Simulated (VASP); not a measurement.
# ZnP (Pm-3m) in VASP: settings compared

One crystal, ZnP, is run at these levels: PBE, RPBE; tasks: relaxation of cell and atoms, relaxation of the atoms.

Program: VASP 6.6.1. These are calculated values, not measurements. Logs are shortened: lines on timing, memory, paths and dates and some standing lists are left out, and cuts for length are marked.

### Step 1. The structure

The structure is cubic, space group Pm-3m (No. 221). Conventional cell: a = 3.419 Å, b = 3.419 Å, c = 3.419 Å, α = 90.00°, β = 90.00°, γ = 90.00°. Around Zn (site symmetry m-3m) lie 8 P at 2.96 Å. P (site symmetry m-3m) is surrounded by 8 Zn at 2.96 Å.

The cell was built by a generator and needn't be a form met in nature.

### Step 2. Relaxation of cell and atoms, PBE

INCAR

```
SYSTEM = ZnP
PREC = Accurate
ENCUT = 600
EDIFF = 1E-6
ISMEAR = 0
SIGMA = 0.05
LREAL = .FALSE.
LASPH = .TRUE.
NELM = 80
ALGO = Normal
ISIF = 3
LWAVE = .FALSE.
LCHARG = .FALSE.
GGA = PE
IBRION = 2
NSW = 60
EDIFFG = -0.02
```

KPOINTS

```
regular mesh
0
G
  8 8 8
  0 0 0
```

POSCAR

```
ZnP
1.0
    3.4193851600      0.0000000000      0.0000000000
    0.0000000000      3.4193851600      0.0000000000
    0.0000000000      0.0000000000      3.4193851600
Zn P
1 1
Direct
    0.0000000000      0.0000000000      0.0000000000
    0.5000000000      0.5000000000      0.5000000000
```

Potentials or basis: VASP PAW PBE potentials, release 64 (Zn, P).

Run with:

```console
$ cat potpaw_PBE.64/Zn/POTCAR potpaw_PBE.64/P/POTCAR > POTCAR
$ mpirun -np 1 vasp_std > vasp.out
```

OUTCAR:

```text
SYSTEM = ZnP
   PREC = Accurate
   ENCUT = 600
   EDIFF = 1E-6
   ISMEAR = 0
   LREAL = .FALSE.
   LASPH = .TRUE.
   NELM = 80
   ISIF = 3
   GGA = PE
   IBRION = 2
   NSW = 60
   EDIFFG = -0.02

 ion  position               nearest neighbor table
   1  0.000  0.000  0.000-   2 2.96   2 2.96   2 2.96   2 2.96   2 2.96   2 2.96   2 2.96   2 2.96

   2  0.500  0.500  0.500-   1 2.96   1 2.96   1 2.96   1 2.96   1 2.96   1 2.96   1 2.96   1 2.96

  LATTYP: Found a simple cubic cell.
 ALAT       =     3.4193851600

  Lattice vectors:

 A1 = (   3.4193851600,   0.0000000000,   0.0000000000)
 A2 = (   0.0000000000,   3.4193851600,   0.0000000000)
 A3 = (   0.0000000000,   0.0000000000,   3.4193851600)

Analysis of symmetry for initial positions (statically):
=====================================================================
 Subroutine PRICEL returns:
 Original cell was already a primitive cell.

 Routine SETGRP: Setting up the symmetry group for a
 simple cubic supercell.

 Subroutine GETGRP returns: Found 48 space group operations
 (whereof 48 operations were pure point group operations)
 out of a pool of 48 trial point group operations.

The static configuration has the point symmetry O_h .

Analysis of symmetry for dynamics (positions and initial velocities):
=====================================================================
 Subroutine PRICEL returns:
 Original cell was already a primitive cell.

 Routine SETGRP: Setting up the symmetry group for a
 simple cubic supercell.

 Subroutine GETGRP returns: Found 48 space group operations
 (whereof 48 operations were pure point group operations)
 out of a pool of 48 trial point group operations.

The dynamic configuration has the point symmetry O_h .

 Subroutine INISYM returns: Found 48 space group operations
 (whereof 48 operations are pure point group operations),
 and found     1 'primitive' translations

----------------------------------------------------------------------------------------

                                     Primitive cell

  volume of cell :      39.9801

  direct lattice vectors                    reciprocal lattice vectors
     3.419385160  0.000000000  0.000000000     0.292450237  0.000000000  0.000000000
     0.000000000  3.419385160  0.000000000     0.000000000  0.292450237  0.000000000
     0.000000000  0.000000000  3.419385160     0.000000000  0.000000000  0.292450237

  length of vectors
     3.419385160  3.419385160  3.419385160     0.292450237  0.292450237  0.292450237

  position of ions in fractional coordinates (direct lattice)
     0.000000000  0.000000000  0.000000000
     0.500000000  0.500000000  0.500000000

  ion indices of the primitive-cell ions
   primitive index   ion index
                 1           1
                 2           2

----------------------------------------------------------------------------------------

 KPOINTS: regular mesh

Automatic generation of k-mesh.
 Grid dimensions read from file:
 generate k-points for:    8    8    8

 Generating k-lattice:

  Cartesian coordinates                     Fractional coordinates (reciprocal lattice)
     0.036556280  0.000000000  0.000000000     0.125000000  0.000000000  0.000000000
     0.000000000  0.036556280  0.000000000     0.000000000  0.125000000  0.000000000
     0.000000000  0.000000000  0.036556280     0.000000000  0.000000000  0.125000000

  Length of vectors
     0.036556280  0.036556280  0.036556280

  Shift w.r.t. Gamma in fractional coordinates (k-lattice)
     0.000000000  0.000000000  0.000000000

 Subroutine IBZKPT returns following result:
 ===========================================

 Found     35 irreducible k-points:

 Following reciprocal coordinates:
            Coordinates               Weight
  0.000000  0.000000  0.000000      1.000000
  0.125000  0.000000  0.000000      6.000000
  0.250000  0.000000  0.000000      6.000000
  0.375000  0.000000  0.000000      6.000000
  0.500000  0.000000  0.000000      3.000000
  0.125000  0.125000  0.000000     12.000000
[... 16 lines left out ...]
  0.375000  0.375000  0.125000     24.000000
  0.500000  0.375000  0.125000     24.000000
 [... further k-points ...]
   k-points           NKPTS =     35   k-points in BZ     NKDIM =     35   number of bands    NBANDS=     12
   number of dos      NEDOS =    301   number of ions     NIONS =      2
   total plane-waves  NPLWV =  21952
   dimension x,y,z NGX =    28 NGY =   28 NGZ =   28
   dimension x,y,z NGXF=    56 NGYF=   56 NGZF=   56
   ions per type =               1   1
   NGX,Y,Z   is equivalent  to a cutoff of  13.61, 13.61, 13.61 a.u.
   NGXF,Y,Z  is equivalent  to a cutoff of  27.23, 27.23, 27.23 a.u.
 SYSTEM =  ZnP
   PREC   = accura    normal or accurate (medium, high low for compatibility)
   ISTART =      0    job   : 0-new  1-cont  2-samecut
   ICHARG =      2    charge: 1-file 2-atom 10-const
   ISPIN  =      1    spin polarized calculation?
   LNONCOLLINEAR =      F non collinear calculations
   LSORBIT =      F    spin-orbit coupling
   LASPH  =      T    aspherical Exc in radial PAW
   ENCUT  =  600.0 eV  44.10 Ry    6.64 a.u.   6.83  6.83  6.83*2*pi/ulx,y,z
   NELM   =     80;   NELMIN=  2; NELMDL= -5     # of ELM steps
   EDIFF  = 0.1E-05   stopping-criterion for ELM
   LREAL  =      F    real-space projection
   EDIFFG = -.2E-01   stopping-criterion for IOM
   NSW    =     60    number of steps for IOM
   IBRION =      2    ionic relax: 0-MD 1-quasi-New 2-CG
   NFREE  =      1    steps in history (QN), initial steepest desc. (CG)
   ISIF   =      3    stress and relaxation
   ISYM   =      2    0-nonsym 1-usesym 2-fastsym
   POTIM  = 0.5000    time-step for ionic-motion
   TEBEG  =    0.0;   TEEND  =   0.0 temperature during run
   PSTRESS=    0.0 pullay stress
   NELECT =      17.0000    total number of electrons
   NUPDOWN=      -1.0000    fix difference up-down
   EMIN   =  10.00;   EMAX   =-10.00  energy-range for DOS
   EFERMI =   0.00;   METHOD = LEGACY
   ISMEAR =     0;   SIGMA  =   0.05  broadening in eV -4-tet -1-fermi 0-gaus
   EFERMI_NEDOS =   21; number of points for ismear=-14 and -15
   IALGO  =     38    algorithm
   IMIX   =      4    mixing-type and parameters
     AMIX     =   0.40;   BMIX     =  1.00
     AMIX_MAG =   1.60;   BMIX_MAG =  1.00
  volume/ion in A,a.u.               =      19.99       134.90
  Fermi-wavevector in a.u.,A,eV,Ry     =   1.231052  2.326351 20.619485  1.515489
  Thomas-Fermi vector in A             =   2.365877
   LORBIT       =      0    0 simple, 1 ext, 2 COOP (PROOUT), +10 PAW based schemes
   GGA     = PE    functional components
   LHFCALC =     F    Hartree Fock is set to
   AEXX    =    0.0000 exact exchange contribution
   IVDW    =     0    specifies the selected vdW correction
   LEPSILON=     F    determine dielectric tensor
   LRPA    =     F    only Hartree local field effects (RPA)
 conjugate gradient relaxation of ions
 non-spin polarized calculation
 Gauss-broadening in eV      SIGMA  =   0.05
  energy-cutoff  :      600.00
  volume of cell :       39.98
 maximum number of plane-waves:      1357
 NGX is ok and might be reduce to    28
   NGX = 13   NGY = 13   NGZ = 13

--------------------------------------- Ionic step        1  -------------------------------------------

 number of electron      16.9999993 magnetization

 Free energy of the ion-electron system (eV)
  ---------------------------------------------------
  ext. energy  EPLUGINS =         0.00000000
  ---------------------------------------------------
  free energy    TOTEN  =        -5.24475026 eV

  energy without entropy =       -5.24315235  energy(sigma->0) =       -5.24395131

 E-fermi :   3.3812     XC(G=0): -10.1395

 val. band max:        3.3804853959   @ k =   0.1250   0.0000   0.0000
 cond. band min:       3.5010489446   @ k =   0.3750   0.3750   0.1250
 fundamental gap:      0.1205635487
 Fermi energy:         3.3811600413

 k-point     1 :       0.0000    0.0000    0.0000
  band No.  band energies     occupation
      1      -8.3264      2.00000
      2      -3.4970      2.00000
      3      -3.4970      2.00000
      4      -3.2596      2.00000
      5      -3.2596      2.00000
      6      -3.2596      2.00000
      7       3.1314      2.00000
      8       3.2281      1.99999
      9       3.2281      1.99999
     10       3.2281      1.99999
     11       8.9237      0.00000
     12       8.9237      0.00000

 k-point     2 :       0.1250    0.0000    0.0000
  band No.  band energies     occupation
      1      -8.1731      2.00000
      2      -3.4915      2.00000
      3      -3.4806      2.00000
      4      -3.2785      2.00000
      5      -3.2785      2.00000
      6      -3.2578      2.00000
      7       1.3785      2.00000
      8       3.3805      1.01522
      9       3.3805      1.01522
     10       4.4306      0.00000
     11       9.0652      0.00000
     12       9.7796      0.00000
[... 388 lines left out ...]
 POSITION                                       TOTAL-FORCE (eV/Angst)
 -----------------------------------------------------------------------------------
      0.00000      0.00000      0.00000         0.000000      0.000000      0.000000
      1.58790      1.58790      1.58790        -0.000000     -0.000000     -0.000000
 -----------------------------------------------------------------------------------
    total drift:                               -0.000000      0.000000     -0.000000

  FREE ENERGIE OF THE ION-ELECTRON SYSTEM (eV)
  ---------------------------------------------------
  free  energy   TOTEN  =        -5.6426558693 eV

  energy  without entropy=       -5.6415507428  energy(sigma->0) =       -5.64210331

--------------------------------------- Ionic step        3  -------------------------------------------

 number of electron      16.9999989 magnetization

 Free energy of the ion-electron system (eV)
  ---------------------------------------------------
  ext. energy  EPLUGINS =         0.00000000
  ---------------------------------------------------
  free energy    TOTEN  =        -5.64630567 eV

  energy without entropy =       -5.64474494  energy(sigma->0) =       -5.64552531

 E-fermi :   5.6742     XC(G=0): -11.2565

 val. band max:        5.6450834580   @ k =   0.5000   0.1250   0.1250
 cond. band min:       5.7031501620   @ k =   0.3750   0.3750   0.1250
 fundamental gap:      0.0580667040
 Fermi energy:         5.6741672558

 k-point     1 :       0.0000    0.0000    0.0000
  band No.  band energies     occupation
      1      -7.8385      2.00000
      2      -1.7803      2.00000
      3      -1.7803      2.00000
      4      -1.3498      2.00000
      5      -1.3498      2.00000
      6      -1.3498      2.00000
      7       5.3977      2.00000
      8       5.3977      2.00000
      9       5.3977      2.00000
     10       6.9939      0.00000
     11      10.9265      0.00000
     12      10.9265      0.00000

 k-point     2 :       0.1250    0.0000    0.0000
  band No.  band energies     occupation
      1      -7.6348      2.00000
      2      -1.7683      2.00000
      3      -1.7623      2.00000
      4      -1.3858      2.00000
      5      -1.3858      2.00000
      6      -1.3463      2.00000
      7       3.5694      2.00000
      8       5.6124      1.91923
      9       5.6124      1.91923
     10       7.9548      0.00000
     11      11.0700      0.00000
     12      12.2572      0.00000
[... 352 lines left out ...]
 POSITION                                       TOTAL-FORCE (eV/Angst)
 -----------------------------------------------------------------------------------
      0.00000      0.00000      0.00000         0.000000      0.000000     -0.000000
      1.57699      1.57699      1.57699        -0.000000     -0.000000      0.000000
 -----------------------------------------------------------------------------------
    total drift:                               -0.000000      0.000000     -0.000000

  FREE ENERGIE OF THE ION-ELECTRON SYSTEM (eV)
  ---------------------------------------------------
  free  energy   TOTEN  =        -5.6463056747 eV

  energy  without entropy=       -5.6447449391  energy(sigma->0) =       -5.64552531

 reached required accuracy - stopping structural energy minimisation
```

It took 22 s on 1 thread of Intel Xeon 6975P-C (Granite Rapids), shared host; peak memory 0.17 GiB.

What came out:

```
Free energy                            : -5.6463 eV
Relaxed volume                         : 15.69 Å³/atom
Relaxed cell                           : a = 3.154 Å, b = 3.154 Å, c = 3.154 Å, α = 90.00°, β = 90.00°, γ = 90.00°
Space group after relaxing (to 0.05 Å) : Pm-3m (No. 221)
Energy gained by relaxing              : 200.8 meV/atom
Ionic steps                            : 3
Pressure after relaxing                : 0.1 GPa
Band gap on the k mesh                 : none (metal or under the smearing width)
```

Step by step:
| step | energy change (eV) | largest force (eV/Å) | pressure (GPa) | volume (Å³) |
| --- | --- | --- | --- | --- |
| 1 | 0.0000 | 0.0000 | -11.83 | 39.98 |
| 2 | -0.3979 | 0.0000 | -1.77 | 32.03 |
| 3 | -0.4016 | 0.0000 | 0.09 | 31.37 |

Final structure:
```xyz
2
Lattice="3.1540 0.0000 0.0000 0.0000 3.1540 0.0000 0.0000 0.0000 3.1540" Properties=species:S:1:pos:R:3 pbc="T T T"
Zn    0.0000    0.0000    0.0000
P     1.5770    1.5770    1.5770
```

Caveat: the volume moved by over 15 % at a fixed basis, so the end points are rough.

### Step 3. Relaxation of the atoms, RPBE

INCAR

```
SYSTEM = ZnP
PREC     = Accurate       ! precision mode
ENCUT    = 520            ! plane-wave cutoff, eV
EDIFF    = 1E-6           ! SCF threshold, eV
ISMEAR   = 0              ! smearing method
SIGMA    = 0.05           ! smearing width, eV
LREAL    = .False.        ! projectors in reciprocal space
LASPH    = .True.         ! aspherical terms in the spheres
NELM     = 80             ! most SCF steps
ALGO     = Normal         ! electronic algorithm
ISIF     = 2              ! what is computed and relaxed
LWAVE    = .False.        ! write WAVECAR
LCHARG   = .False.        ! write CHGCAR
GGA      = RP             ! functional
IBRION   = 2              ! ionic algorithm
NSW      = 40             ! ionic steps
EDIFFG   = -0.01          ! ionic threshold
```

KPOINTS

```
Automatic mesh
0
Gamma
  8 8 8
  0 0 0
```

POSCAR is that of step 2.

Potentials or basis: VASP PAW PBE potentials, release 64 (Zn, P).

Run with:

```console
$ cat potpaw_PBE.64/Zn/POTCAR potpaw_PBE.64/P/POTCAR > POTCAR
$ mpirun -np 1 vasp_std > vasp.out
```

It took 7.1 s on 1 thread of Intel Xeon 6975P-C (Granite Rapids), shared host; peak memory 0.16 GiB.

The run converged. Its results:

| Item | Value |
| --- | --- |
| Free energy | -4.6194 eV |
| Pressure after relaxing | -10.1 GPa |
| Band gap on the k mesh | none (metal or under the smearing width) |

Final structure:
```
Zn P
1.0
     3.41939    0.00000    0.00000
     0.00000    3.41939    0.00000
     0.00000    0.00000    3.41939
Zn P
1 1
Direct
  0.00000 0.00000 0.00000
  0.50000 0.50000 0.50000
```

Levels at points of the mesh, in eV from the Fermi level:
```
           k point  band 7  band 8  band 9  band 10  band 11  band 12
(0.00, 0.00, 0.00)   -0.17   -0.17   -0.17    -0.17     5.49     5.49
(0.50, 0.00, 0.00)   -5.72    1.16    1.16     3.94     4.42     6.31
(0.50, 0.50, 0.00)   -3.95   -3.95   -1.87     1.62     7.90     7.90
(0.50, 0.50, 0.50)   -1.72   -1.72   -1.72     1.17     1.28     1.28
```

Caveat: the relaxation stopped at its first step, so nothing moved; the PAW data sets were made with another functional, which shifts forces and pressure a little.

### Step 4. For comparison

An earlier run on the cell as given: functional PBE; potentials or basis VASP PAW PBE potentials, release 64 (Zn, P); cutoff 520 eV; k mesh 8 × 8 × 8; occupations fermi-dirac, width 0.05 eV; no spin polarisation.

* Pressure: -11.8 GPa
* Band gap on the k mesh: none (metal or under the smearing width)

### Step 5. Overview

| task | level | cell | cutoff (eV) | smearing | gap on the mesh (eV) | pressure (GPa) |
| --- | --- | --- | --- | --- | --- | --- |
| relaxation of cell and atoms | PBE | relaxed | 600 | gaussian 0.05 eV | none | 0.1 |
| relaxation of the atoms | RPBE | atoms relaxed | 520 | gaussian 0.05 eV | none | -10.1 |
| single point | PBE | as given | 520 | fermi-dirac 0.05 eV | none | -11.8 |

Alike in all rows: potentials or basis VASP PAW PBE potentials, release 64 (Zn, P); no spin polarisation; k mesh 8 × 8 × 8.

Caveats: the volume moved by over 15 % at a fixed basis, so the end points are rough (some runs); the relaxation stopped at its first step, so nothing moved (some runs); the PAW data sets were made with another functional, which shifts forces and pressure a little (some runs).

Absolute energies hang on the potentials; compare differences alone.
